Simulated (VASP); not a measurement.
Level of theory: PBE GGA, VASP's PBE PAW potentials (set 64) (plane waves; VASP).

VASP ran on this input.

**KPOINTS**
```
Automatic mesh
0
Gamma
9 6 1
0 0 0
```

**INCAR**
```
ALGO=Normal
DIPOL=0.5 0.5 0.5
EDIFF=1E-5
EDIFFG=-0.03
ENCUT=450
GGA=PE
IBRION=2
IDIPOL=3
ISIF=2
ISMEAR=1
LASPH=T
LCHARG=F
LDIPOL=T
LMAXMIX=4
LREAL=F
LWAVE=T
NELM=100
NELMIN=4
NSW=50
PREC=Normal
SIGMA=0.1
SYSTEM=NbN(110) slab
```

### POSCAR
```
NbN(110) slab
1
    3.1243647659     0.0000000000     0.0000000000
    0.0000000000     4.4185186975    -0.0000000000
   -0.0000000000    -0.0000000000    24.4705375876
Nb N
6 6
Direct
  0.0000000000   0.0000000000   0.3404020000
  0.5000000000   0.5000000000   0.4042410000
  0.0000000000   0.0000000000   0.4680800000
  0.5000000000   0.5000000000   0.5319200000
  0.0000000000   0.0000000000   0.5957590000
  0.5000000000   0.5000000000   0.6595980000
  0.5000000000   0.0000000000   0.4042410000
  0.0000000000   0.5000000000   0.3404020000
  0.5000000000   0.0000000000   0.5319200000
  0.0000000000   0.5000000000   0.4680800000
  0.5000000000   0.0000000000   0.6595980000
  0.0000000000   0.5000000000   0.5957590000
```

POTCAR, in this order: Nb_sv N (PBE.64 set). Program: vasp_std.

The run wrote:

### OSZICAR
```
...
       N       E                     dE             d eps       ncg     rms          rms(c)
DAV:   1    -0.119623944946E+03    0.42604E-01   -0.12122E+01  2936   0.196E+01    0.624E-01
DAV:   2    -0.119689221622E+03   -0.65277E-01   -0.70818E-01  3432   0.445E+00    0.397E-01
DAV:   3    -0.119689789331E+03   -0.56771E-03   -0.34864E-02  4080   0.925E-01    0.253E-01
DAV:   4    -0.119689954686E+03   -0.16535E-03   -0.51484E-03  3992   0.387E-01    0.181E-01
DAV:   5    -0.119690124279E+03   -0.16959E-03   -0.62980E-03  4032   0.399E-01    0.131E-01
DAV:   6    -0.119689697188E+03    0.42709E-03   -0.26284E-03  4048   0.302E-01    0.381E-02
DAV:   7    -0.119689702664E+03   -0.54755E-05   -0.40280E-04  3968   0.108E-01    0.255E-02
DAV:   8    -0.119689694873E+03    0.77911E-05   -0.36773E-05  2568   0.452E-02
   8 F= -.11968969E+03 E0= -.11968862E+03  d E =-.115427E+00
       N       E                     dE             d eps       ncg     rms          rms(c)
DAV:   1    -0.119663621751E+03    0.26081E-01   -0.28572E+01  2856   0.273E+01    0.917E-01
DAV:   2    -0.119777820031E+03   -0.11420E+00   -0.12706E+00  3432   0.580E+00    0.600E-01
DAV:   3    -0.119778706721E+03   -0.88669E-03   -0.66182E-02  4080   0.121E+00    0.422E-01
DAV:   4    -0.119779405166E+03   -0.69844E-03   -0.16399E-02  4184   0.651E-01    0.343E-01
DAV:   5    -0.119778152122E+03    0.12530E-02   -0.11483E-02  3848   0.576E-01    0.163E-01
DAV:   6    -0.119777987753E+03    0.16437E-03   -0.22533E-03  3288   0.297E-01    0.425E-02
DAV:   7    -0.119777997638E+03   -0.98846E-05   -0.51343E-04  4080   0.123E-01    0.314E-02
DAV:   8    -0.119777989695E+03    0.79428E-05   -0.57334E-05  2920   0.528E-02
   9 F= -.11977799E+03 E0= -.11977810E+03  d E =-.882948E-01
       N       E                     dE             d eps       ncg     rms          rms(c)
DAV:   1    -0.119705904563E+03    0.72093E-01   -0.27543E+01  2888   0.268E+01    0.889E-01
DAV:   2    -0.119816000084E+03   -0.11010E+00   -0.12240E+00  3432   0.569E+00    0.570E-01
DAV:   3    -0.119816813475E+03   -0.81339E-03   -0.60239E-02  4144   0.117E+00    0.400E-01
DAV:   4    -0.119817312384E+03   -0.49891E-03   -0.11990E-02  4240   0.553E-01    0.312E-01
DAV:   5    -0.119816565790E+03    0.74659E-03   -0.10724E-02  3824   0.539E-01    0.164E-01
DAV:   6    -0.119816268605E+03    0.29718E-03   -0.23627E-03  3360   0.300E-01    0.393E-02
DAV:   7    -0.119816289961E+03   -0.21355E-04   -0.51982E-04  4024   0.114E-01    0.304E-02
DAV:   8    -0.119816284172E+03    0.57891E-05   -0.57195E-05  2888   0.533E-02
  10 F= -.11981628E+03 E0= -.11981651E+03  d E =-.126589E+00
       N       E                     dE             d eps       ncg     rms          rms(c)
DAV:   1    -0.119813661430E+03    0.26285E-02   -0.90683E-01  2920   0.485E+00    0.134E-01
DAV:   2    -0.119817218385E+03   -0.35570E-02   -0.39462E-02  3448   0.102E+00    0.101E-01
DAV:   3    -0.119817236126E+03   -0.17741E-04   -0.22380E-03  4152   0.232E-01    0.690E-02
DAV:   4    -0.119817237419E+03   -0.12932E-05   -0.55168E-04  3928   0.123E-01    0.566E-02
DAV:   5    -0.119817200833E+03    0.36587E-04   -0.25035E-04  3688   0.894E-02    0.215E-02
DAV:   6    -0.119817203303E+03   -0.24699E-05   -0.33427E-05  2296   0.356E-02
  11 F= -.11981720E+03 E0= -.11981726E+03  d E =-.127508E+00
       N       E                     dE             d eps       ncg     rms          rms(c)
DAV:   1    -0.119763160457E+03    0.54040E-01   -0.16795E+01  2888   0.222E+01    0.783E-01
DAV:   2    -0.119836557975E+03   -0.73398E-01   -0.80579E-01  3456   0.484E+00    0.381E-01
DAV:   3    -0.119837827911E+03   -0.12699E-02   -0.35447E-02  4024   0.940E-01    0.272E-01
DAV:   4    -0.119837902217E+03   -0.74306E-04   -0.55149E-03  3976   0.405E-01    0.170E-01
DAV:   5    -0.119837796439E+03    0.10578E-03   -0.59509E-03  3920   0.433E-01    0.104E-01
DAV:   6    -0.119837590058E+03    0.20638E-03   -0.20997E-03  3816   0.229E-01    0.327E-02
DAV:   7    -0.119837587992E+03    0.20660E-05   -0.18337E-04  3752   0.807E-02    0.216E-02
DAV:   8    -0.119837586907E+03    0.10847E-05   -0.22218E-05  2064   0.348E-02
  12 F= -.11983759E+03 E0= -.11983680E+03  d E =-.203836E-01
       N       E                     dE             d eps       ncg     rms          rms(c)
DAV:   1    -0.119836662584E+03    0.92541E-03   -0.34912E-01  2888   0.321E+00    0.924E-02
DAV:   2    -0.119838141775E+03   -0.14792E-02   -0.16187E-02  3408   0.688E-01    0.536E-02
DAV:   3    -0.119838174223E+03   -0.32448E-04   -0.70070E-04  4112   0.133E-01    0.368E-02
DAV:   4    -0.119838170311E+03    0.39115E-05   -0.69131E-05  2960   0.503E-02
  13 F= -.11983817E+03 E0= -.11983745E+03  d E =-.209670E-01
       N       E                     dE             d eps       ncg     rms          rms(c)
DAV:   1    -0.119835562955E+03    0.26113E-02   -0.70747E-01  2872   0.486E+00    0.157E-01
DAV:   2    -0.119839691520E+03   -0.41286E-02   -0.45560E-02  3360   0.116E+00    0.119E-01
DAV:   3    -0.119839702500E+03   -0.10980E-04   -0.22601E-03  4048   0.251E-01    0.701E-02
DAV:   4    -0.119839719535E+03   -0.17036E-04   -0.40141E-04  3808   0.117E-01    0.461E-02
DAV:   5    -0.119839717153E+03    0.23820E-05   -0.48778E-04  3904   0.112E-01    0.252E-02
DAV:   6    -0.119839702518E+03    0.14635E-04   -0.10580E-04  2784   0.608E-02    0.798E-03
DAV:   7    -0.119839702556E+03   -0.38182E-07   -0.10164E-05  1840   0.234E-02
  14 F= -.11983970E+03 E0= -.11983906E+03  d E =-.153225E-02
       N       E                     dE             d eps       ncg     rms          rms(c)
DAV:   1    -0.119839701092E+03    0.14263E-05   -0.41714E-04  2944   0.117E-01    0.484E-03
DAV:   2    -0.119839703434E+03   -0.23420E-05   -0.26696E-05  2264   0.295E-02    0.358E-03
DAV:   3    -0.119839703645E+03   -0.21142E-06   -0.23952E-06  1704   0.115E-02    0.210E-03
DAV:   4    -0.119839703820E+03   -0.17495E-06   -0.96631E-07  1672   0.717E-03
  15 F= -.11983970E+03 E0= -.11983907E+03  d E =-.153351E-02
       N       E                     dE             d eps       ncg     rms          rms(c)
DAV:   1    -0.119839546300E+03    0.15735E-03   -0.10174E-01  2880   0.177E+00    0.511E-02
DAV:   2    -0.119840051027E+03   -0.50473E-03   -0.55535E-03  3064   0.403E-01    0.357E-02
DAV:   3    -0.119840047837E+03    0.31899E-05   -0.23521E-04  3824   0.817E-02    0.240E-02
DAV:   4    -0.119840046617E+03    0.12201E-05   -0.39579E-05  2552   0.350E-02
  16 F= -.11984005E+03 E0= -.11983941E+03  d E =-.342797E-03
       N       E                     dE             d eps       ncg     rms          rms(c)
DAV:   1    -0.119835920840E+03    0.41270E-02   -0.91248E-01  2880   0.529E+00    0.151E-01
DAV:   2    -0.119840490709E+03   -0.45699E-02   -0.50284E-02  3048   0.120E+00    0.112E-01
DAV:   3    -0.119840441180E+03    0.49529E-04   -0.21177E-03  3968   0.244E-01    0.775E-02
DAV:   4    -0.119840453669E+03   -0.12489E-04   -0.48857E-04  3752   0.116E-01    0.512E-02
DAV:   5    -0.119840429857E+03    0.23812E-04   -0.39312E-04  3576   0.102E-01    0.294E-02
DAV:   6    -0.119840427709E+03    0.21478E-05   -0.10823E-04  3280   0.566E-02    0.114E-02
DAV:   7    -0.119840426307E+03    0.14022E-05   -0.23179E-05  2056   0.261E-02
  17 F= -.11984043E+03 E0= -.11983976E+03  d E =-.722487E-03
       N       E                     dE             d eps       ncg     rms          rms(c)
DAV:   1    -0.119840235923E+03    0.19179E-03   -0.16558E-01  2792   0.175E+00    0.567E-02
DAV:   2    -0.119840588307E+03   -0.35238E-03   -0.39959E-03  3688   0.311E-01    0.465E-02
DAV:   3    -0.119840578071E+03    0.10236E-04   -0.19991E-04  3456   0.660E-02    0.345E-02
DAV:   4    -0.119840574865E+03    0.32062E-05   -0.34464E-05  2600   0.313E-02
  18 F= -.11984057E+03 E0= -.11983991E+03  d E =-.148558E-03
```

OUTCAR:
```
------------------------ aborting loop because EDIFF is reached ----------------------------------------
  FORCE on cell =-STRESS in cart. coord.  units (eV):
  Direction    XX          YY          ZZ          XY          YZ          ZX
  --------------------------------------------------------------------------------------
  Total        4.8506917    -17.7243585     -1.0384090      0.0000000      0.0000000      0.0000000
  in kB       23.0055339    -84.0618938     -4.9248962      0.0000000      0.0000000      0.0000000
  external PRESSURE =     -21.9937520 kB  Pullay stress =       0.0000000 kB
  volume of cell :      337.82
      direct lattice vectors                 reciprocal lattice vectors
     3.124364766  0.000000000  0.000000000     0.320065061  0.000000000  0.000000000
     0.000000000  4.418518697  0.000000000     0.000000000  0.226320192  0.000000000
     0.000000000  0.000000000 24.470537588     0.000000000  0.000000000  0.040865469
 POSITION                                       TOTAL-FORCE (eV/Angst)
 -----------------------------------------------------------------------------------
      0.00000      0.00000      8.54255         0.000000      0.000000      0.003297
      1.56218      2.20926      9.67218         0.000000      0.000000     -0.001478
      0.00000      0.00000     11.56744         0.000000      0.000000      0.006225
      1.56218      2.20926     12.90310         0.000000      0.000000     -0.006225
      0.00000      0.00000     14.79836         0.000000      0.000000      0.001478
      1.56218      2.20926     15.92798         0.000000      0.000000     -0.003297
      1.56218      0.00000      9.92611         0.000000      0.000000      0.007246
      0.00000      2.20926      8.25248         0.000000      0.000000      0.002642
      1.56218      0.00000     13.10852         0.000000      0.000000      0.005457
      0.00000      2.20926     11.36202         0.000000      0.000000     -0.005457
      1.56218      0.00000     16.21806         0.000000      0.000000     -0.002642
      0.00000      2.20926     14.54443         0.000000      0.000000     -0.007246
 -----------------------------------------------------------------------------------
    total drift:                                0.000000      0.000000      0.000000
  FREE ENERGIE OF THE ION-ELECTRON SYSTEM (eV)
  ---------------------------------------------------
  free  energy   TOTEN  =      -119.8405748646 eV

  energy  without entropy=     -119.8385776912  energy(sigma->0) =     -119.83990914

 reached required accuracy - stopping structural energy minimisation
```
(Selected blocks of OUTCAR.)

CONTCAR:
```
NbN(110) slab
   1.00000000000000
     3.1243647658999998    0.0000000000000000    0.0000000000000000
     0.0000000000000000    4.4185186974999997    0.0000000000000000
     0.0000000000000000    0.0000000000000000   24.4705375875999991
  Nb              N
     6     6
Direct
     0.0000000000000000    0.0000000000000000    0.3490954358626995
     0.5000000000000000    0.5000000000000000    0.3952580010765219
     0.0000000000000000    0.0000000000000000    0.4727088134115889
     0.5000000000000000    0.5000000000000000    0.5272911865884109
     0.0000000000000000    0.0000000000000000    0.6047419989234779
     0.5000000000000000    0.5000000000000000    0.6509045641373007
     0.5000000000000000    0.0000000000000000    0.4056350254342512
     0.0000000000000000    0.5000000000000000    0.3372412886622997
     0.5000000000000000    0.0000000000000000    0.5356856663143545
     0.0000000000000000    0.5000000000000000    0.4643143336856454
     0.5000000000000000    0.0000000000000000    0.6627587113377004
     0.0000000000000000    0.5000000000000000    0.5943649745657489
```

The cell is held fixed (ISIF=2) and only the atoms relax, so a stress remains at the end.

The cell is a thin slab with vacuum, built from NbN (rock salt, the cubic δ form, which competes with hexagonal ones): (110) face.
